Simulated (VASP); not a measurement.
# Ti5Sn3 (P1) in VASP: single point with PBE

Aim: the single point of Ti5Sn3 with PBE.

Everything below comes from runs of VASP 6.6.1. Logs are shortened: lines on timing, memory, paths and dates and some standing lists are left out, and cuts for length are marked.

**1. The cell of the first run**

The typed cell holds 16 atoms: a = 7.940 Å, b = 8.058 Å, c = 5.674 Å, α = 92.05°, β = 88.89°, γ = 117.81°.

**2. Single point, PBE**

File INCAR:

```
PREC = Accurate
ENCUT = 520
EDIFF = 1E-7
ISMEAR = -1
SIGMA = 0.1
LREAL = Auto
LASPH = T
NELM = 100
ALGO = Normal
ISIF = 2
LWAVE = F
LCHARG = T
GGA = PE
LELF = T
LVHAR = T
NBANDS = 116
```

File KPOINTS:

```
Automatic mesh
0
Gamma
  3 3 3
  0 0.5 0.5
```

File POSCAR:

```
Ti5Sn3
1.0
    7.9382580000      0.1196630000      0.0798940000
   -3.8654980000      7.0686360000     -0.1467900000
    0.0541360000     -0.0835970000      5.6729150000
Sn Ti
6 10
Direct
    0.6009740000      0.0023770000      0.2566740000
    0.6197650000      0.6010480000      0.7561420000
    0.9915070000      0.5948750000      0.2605220000
    0.3936400000      0.9985410000      0.7457100000
    0.3953790000      0.4042860000      0.2544290000
    0.9981390000      0.4073600000      0.7485770000
    0.3560930000      0.6853290000      0.9947550000
    0.6635520000      0.3374930000      0.4938560000
    0.6631420000      0.3133870000      0.0089460000
    0.3530020000      0.6822390000      0.5200210000
    0.2151660000      0.9872330000      0.2402770000
    0.2352860000      0.2316810000      0.7647620000
    0.9942210000      0.2403160000      0.2585350000
    0.7799920000      0.9995500000      0.7560370000
    0.7779230000      0.7603580000      0.2611750000
    0.9858410000      0.7599920000      0.7538760000
```

Potentials or basis: VASP PAW PBE potentials, release 64 (Sn_d, Ti_sv).

Command:

```bash
> cat potpaw_PBE.64/Sn_d/POTCAR potpaw_PBE.64/Ti_sv/POTCAR > POTCAR
> mpirun -np 1 vasp_std > vasp.out
```

OUTCAR:

```text
PREC = Accurate
   ENCUT = 520
   EDIFF = 1E-7
   ISMEAR = -1
   LREAL = Auto
   LASPH = T
   NELM = 100
   ISIF = 2
   GGA = PE

 ion  position               nearest neighbor table
   1  0.601  0.002  0.257-   9 2.75   7 2.78  13 2.80   8 2.80  10 2.86  15 2.89  11 3.01  14 3.16
                             4 3.19  14 3.20   4 3.35
   2  0.620  0.601  0.756-  16 2.57   8 2.70   7 2.80  14 2.85  10 2.86   9 2.92  12 3.12  15 3.12
                            15 3.13   5 3.32   5 3.34
   3  0.992  0.595  0.261-  15 2.60   8 2.80  11 2.82  13 2.87   9 2.89  10 3.02   7 3.02  16 3.06
                             6 3.21  16 3.22   6 3.24
   4  0.394  0.999  0.746-  10 2.69  12 2.70   7 2.83   9 2.83  16 2.89   8 2.97  14 3.07  11 3.10
                             1 3.19  11 3.20   1 3.35
   5  0.395  0.404  0.254-  10 2.80   8 2.81  13 2.82   9 2.87   7 2.88  11 2.97  15 3.05  12 3.08
                            12 3.23   2 3.32   2 3.34
   6  0.998  0.407  0.749-   9 2.81  12 2.84   8 2.86  16 2.89  14 2.91  10 2.96   7 3.01  13 3.04
                             3 3.21  13 3.23   3 3.24
   7  0.356  0.685  0.995-  10 2.69   1 2.78   2 2.80   4 2.83   5 2.88   6 3.01   3 3.02
   8  0.664  0.337  0.494-   2 2.70   9 2.75   3 2.80   1 2.80   5 2.81   6 2.86   4 2.97
   9  0.663  0.313  0.009-   8 2.75   1 2.75   6 2.81   4 2.83   5 2.87   3 2.89   2 2.92
  10  0.353  0.682  0.520-   7 2.69   4 2.69   5 2.80   2 2.86   1 2.86   6 2.96   3 3.02
  11  0.215  0.987  0.240-   3 2.82   5 2.97   1 3.01   4 3.10   4 3.20
  12  0.235  0.232  0.765-   4 2.70   6 2.84   5 3.08   2 3.12   5 3.23
  13  0.994  0.240  0.259-   1 2.80   5 2.82   3 2.87   6 3.04   6 3.23
  14  0.780  1.000  0.756-   2 2.85   6 2.91   4 3.07   1 3.16   1 3.20
  15  0.778  0.760  0.261-   3 2.60   1 2.89   5 3.05   2 3.12   2 3.13
  16  0.986  0.760  0.754-   2 2.57   6 2.89   4 2.89   3 3.06   3 3.22

  LATTYP: Found a triclinic cell.
 ALAT       =     9.9466331053
 B/A-ratio  =     1.4134987050
 C/A-ratio  =     0.5704230898
 COS(alpha) =     0.0014170739
 COS(beta)  =     0.5569574873
 COS(gamma) =     0.7262456644

  Lattice vectors:

 A1 = (  -4.1268960000,  -7.1047020000,  -5.6060190000)
 A2 = ( -12.0110180000,  -7.3079620000,  -0.0129980000)
 A3 = (  -0.0541360000,   0.0835970000,  -5.6729150000)

Analysis of symmetry for initial positions (statically):
=====================================================================
 Subroutine PRICEL returns:
 Original cell was already a primitive cell.

 Routine SETGRP: Setting up the symmetry group for a
 triclinic supercell.

 Subroutine GETGRP returns: Found  1 space group operations
 (whereof  1 operations were pure point group operations)
 out of a pool of  2 trial point group operations.

The static configuration has the point symmetry C_1 .

Analysis of symmetry for dynamics (positions and initial velocities):
=====================================================================
 Subroutine PRICEL returns:
 Original cell was already a primitive cell.

 Routine SETGRP: Setting up the symmetry group for a
 triclinic supercell.

 Subroutine GETGRP returns: Found  1 space group operations
 (whereof  1 operations were pure point group operations)
 out of a pool of  2 trial point group operations.

The dynamic configuration has the point symmetry C_1 .

 Subroutine INISYM returns: Found  1 space group operations
 (whereof  1 operations are pure point group operations),
 and found     1 'primitive' translations

----------------------------------------------------------------------------------------

                                     Primitive cell

  volume of cell :     320.8433

  direct lattice vectors                    reciprocal lattice vectors
     7.938258000  0.119663000  0.079894000     0.124944187  0.068322131 -0.000185522
    -3.865498000  7.068636000 -0.146790000    -0.002136610  0.140344971  0.002088536
     0.054136000 -0.083597000  5.672915000    -0.001814927  0.002669300  0.176332873

  length of vectors
     7.939561849  8.057868018  5.673789189     0.142404346  0.140376771  0.176362414

  position of ions in fractional coordinates (direct lattice)
     0.600974000  0.002377000  0.256674000
     0.619765000  0.601048000  0.756142000
     0.991507000  0.594875000  0.260522000
     0.393640000  0.998541000  0.745710000
     0.395379000  0.404286000  0.254429000
     0.998139000  0.407360000  0.748577000
[... 8 lines left out ...]
     0.777923000  0.760358000  0.261175000
     0.985841000  0.759992000  0.753876000

  ion indices of the primitive-cell ions
   primitive index   ion index
                 1           1
                 2           2
                 3           3
                 4           4
                 5           5
                 6           6
[... 8 lines left out ...]
                15          15
                16          16

----------------------------------------------------------------------------------------

 KPOINTS: Automatic mesh

Automatic generation of k-mesh.
 Grid dimensions read from file:
 generate k-points for:    3    3    3

 Generating k-lattice:

  Cartesian coordinates                     Fractional coordinates (reciprocal lattice)
     0.041648062  0.022774044 -0.000061841     0.333333333  0.000000000 -0.000000000
    -0.000712203  0.046781657  0.000696179    -0.000000000  0.333333333  0.000000000
    -0.000604976  0.000889767  0.058777624     0.000000000  0.000000000  0.333333333

  Length of vectors
     0.047468115  0.046792257  0.058787471

  Shift w.r.t. Gamma in fractional coordinates (k-lattice)
     0.000000000  0.500000000  0.500000000

 Subroutine IBZKPT returns following result:
 ===========================================

 Found     14 irreducible k-points:

 Following reciprocal coordinates:
            Coordinates               Weight
  0.000000  0.166667  0.166667      2.000000
  0.333333  0.166667  0.166667      2.000000
 -0.333333  0.166667  0.166667      2.000000
 -0.000000  0.500000  0.166667      2.000000
  0.333333  0.500000  0.166667      2.000000
 -0.333333  0.500000  0.166667      2.000000
  0.000000 -0.166667  0.166667      2.000000
  0.333333 -0.166667  0.166667      2.000000
 -0.333333 -0.166667  0.166667      2.000000
 -0.000000  0.166667  0.500000      2.000000
  0.333333  0.166667  0.500000      2.000000
 -0.333333  0.166667  0.500000      2.000000
  0.000000  0.500000  0.500000      1.000000
  0.333333  0.500000  0.500000      2.000000
   k-points           NKPTS =     14   k-points in BZ     NKDIM =     14   number of bands    NBANDS=    116
   number of dos      NEDOS =    301   number of ions     NIONS =     16
   total plane-waves  NPLWV = 151200
   dimension x,y,z NGX =    60 NGY =   60 NGZ =   42
   dimension x,y,z NGXF=   120 NGYF=  120 NGZF=   84
   ions per type =               6  10
   NGX,Y,Z   is equivalent  to a cutoff of  12.56, 12.38, 12.31 a.u.
   NGXF,Y,Z  is equivalent  to a cutoff of  25.13, 24.76, 24.61 a.u.
 SYSTEM =  unknown system
   PREC   = accura    normal or accurate (medium, high low for compatibility)
   ISTART =      0    job   : 0-new  1-cont  2-samecut
   ICHARG =      2    charge: 1-file 2-atom 10-const
   ISPIN  =      1    spin polarized calculation?
   LNONCOLLINEAR =      F non collinear calculations
   LSORBIT =      F    spin-orbit coupling
   LASPH  =      T    aspherical Exc in radial PAW
   ENCUT  =  520.0 eV  38.22 Ry    6.18 a.u.  14.76 14.98 10.55*2*pi/ulx,y,z
   NELM   =    100;   NELMIN=  2; NELMDL= -5     # of ELM steps
   EDIFF  = 0.1E-06   stopping-criterion for ELM
   LREAL  =      T    real-space projection
   EDIFFG = 0.1E-05   stopping-criterion for IOM
   NSW    =      0    number of steps for IOM
   IBRION =     -1    ionic relax: 0-MD 1-quasi-New 2-CG
   NFREE  =      0    steps in history (QN), initial steepest desc. (CG)
   ISIF   =      2    stress and relaxation
   ISYM   =      2    0-nonsym 1-usesym 2-fastsym
   POTIM  = 0.5000    time-step for ionic-motion
   TEBEG  =    0.0;   TEEND  =   0.0 temperature during run
   PSTRESS=    0.0 pullay stress
   NELECT =     204.0000    total number of electrons
   NUPDOWN=      -1.0000    fix difference up-down
   EMIN   =  10.00;   EMAX   =-10.00  energy-range for DOS
   EFERMI =   0.00;   METHOD = LEGACY
   ISMEAR =    -1;   SIGMA  =   0.10  broadening in eV -4-tet -1-fermi 0-gaus
   EFERMI_NEDOS =   21; number of points for ismear=-14 and -15
   IALGO  =     38    algorithm
   IMIX   =      4    mixing-type and parameters
     AMIX     =   0.40;   BMIX     =  1.00
     AMIX_MAG =   1.60;   BMIX_MAG =  1.00
  volume/ion in A,a.u.               =      20.05       135.32
  Fermi-wavevector in a.u.,A,eV,Ry     =   1.407734  2.660231 26.962867  1.981715
  Thomas-Fermi vector in A             =   2.529963
   LORBIT       =      0    0 simple, 1 ext, 2 COOP (PROOUT), +10 PAW based schemes
   GGA     = PE    functional components
   LHFCALC =     F    Hartree Fock is set to
   AEXX    =    0.0000 exact exchange contribution
   IVDW    =     0    specifies the selected vdW correction
   LEPSILON=     F    determine dielectric tensor
   LRPA    =     F    only Hartree local field effects (RPA)
 non-spin polarized calculation
  energy-cutoff  :      520.00
  volume of cell :      320.84
 maximum number of plane-waves:      8663
   NGX = 29   NGY = 29   NGZ = 21

 number of electron     203.9999996 magnetization

 Free energy of the ion-electron system (eV)
  ---------------------------------------------------
  ext. energy  EPLUGINS =         0.00000000
  ---------------------------------------------------
  free energy    TOTEN  =      -105.88371395 eV

  energy without entropy =     -105.30317270  energy(sigma->0) =     -105.59344333

 E-fermi :   8.7116     XC(G=0): -11.1906

 val. band max:        8.7062226696   @ k =  -0.3333   0.5000   0.1667
 cond. band min:       8.7123234137   @ k =   0.3333   0.1667   0.5000
 fundamental gap:      0.0061007440
 Fermi energy:         8.7116204871

 k-point     1 :       0.0000    0.1667    0.1667
  band No.  band energies     occupation
      1     -48.5950      2.00000
      2     -48.5739      2.00000
      3     -48.5590      2.00000
      4     -48.5523      2.00000
      5     -48.4979      2.00000
      6     -48.4770      2.00000
[... 106 lines left out ...]
    113       9.8221      0.00003
    114       9.9679      0.00001
[... 1519 lines left out ...]
    113       9.6758      0.00013
    114       9.7283      0.00008
 [bands above 114 left out]

------------------------ aborting loop because EDIFF is reached ----------------------------------------

  FORCE on cell =-STRESS in cart. coord.  units (eV):
  Direction    XX          YY          ZZ          XY          YZ          ZX
  --------------------------------------------------------------------------------------
  -------------------------------------------------------------------------------------
  Total        1.0247108     -3.8498812    -13.2101312     -5.4022277      3.8038448     -3.0405633
  in kB        5.1170419    -19.2249402    -65.9667056    -26.9768071     18.9950503    -15.1834935
  external PRESSURE =     -26.6915346 kB  Pullay stress =       0.0000000 kB

 VOLUME and BASIS-vectors are now :
 -----------------------------------------------------------------------------
  energy-cutoff  :      520.00
  volume of cell :      320.84
      direct lattice vectors                 reciprocal lattice vectors
     7.938258000  0.119663000  0.079894000     0.124944187  0.068322131 -0.000185522
    -3.865498000  7.068636000 -0.146790000    -0.002136610  0.140344971  0.002088536
     0.054136000 -0.083597000  5.672915000    -0.001814927  0.002669300  0.176332873

 POSITION                                       TOTAL-FORCE (eV/Angst)
 -----------------------------------------------------------------------------------
      4.77539      0.06726      1.50376         0.696401     -0.436269      0.181107
      2.63744      4.25954      4.25082        -1.599723     -0.091861      0.442221
      5.58545      4.30182      1.46981         1.488605      0.229652     -0.280007
     -0.69467      7.04309      4.11522        -0.260215      0.304459      0.134355
      1.58963      2.88379      1.41560        -0.007074     -0.698348     -0.223626
      6.38936      2.93634      4.26656         0.895051     -0.366410      0.119038
[... 8 lines left out ...]
      3.25033      5.44595      1.43216        -1.677825      0.392623      0.108451
      4.92892      5.42705      4.24388         1.790398      0.856964      0.157918
 -----------------------------------------------------------------------------------
    total drift:                               -0.020629      0.002316     -0.009079

  FREE ENERGIE OF THE ION-ELECTRON SYSTEM (eV)
  ---------------------------------------------------
  free  energy   TOTEN  =      -105.8837139541 eV

  energy  without entropy=     -105.3031727020  energy(sigma->0) =     -105.59344333
```

Wall time 40 min (1 thread of Intel Xeon Platinum 8375C at 2.90GHz (Ice Lake), shared host); peak memory 0.56 GiB.

What came out:

```yaml
Free_energy: -105.8837 eV
Pressure: -2.7 GPa
Largest_force: 1.991 eV/Å
Band_gap_on_the_k_mesh: zero (bands 102 and 103 overlap by 0.17 eV)
```

Forces in eV/Å, atoms in the order of the input:
```
Sn   0.696 -0.436  0.181
Sn  -1.600 -0.092  0.442
Sn   1.489  0.230 -0.280
Sn  -0.260  0.304  0.134
Sn  -0.007 -0.698 -0.224
Sn   0.895 -0.366  0.119
Ti  -0.865 -0.687  0.618
Ti   0.474 -0.817  0.350
Ti  -0.388  0.765 -0.336
Ti  -0.325 -0.868 -0.861
Ti   0.084  0.604  0.107
Ti  -0.245  0.773 -0.146
Ti   0.159 -0.102 -0.318
Ti  -0.219  0.140 -0.053
Ti  -1.678  0.393  0.108
Ti   1.790  0.857  0.158
```

Caveat: the k points lie up to 0.37 Å⁻¹ apart; spin-orbit coupling is left out, which moves the levels of the heavy elements; forces of over 1 eV/Å act on the atoms, so gaps and moduli don't describe the material at rest.
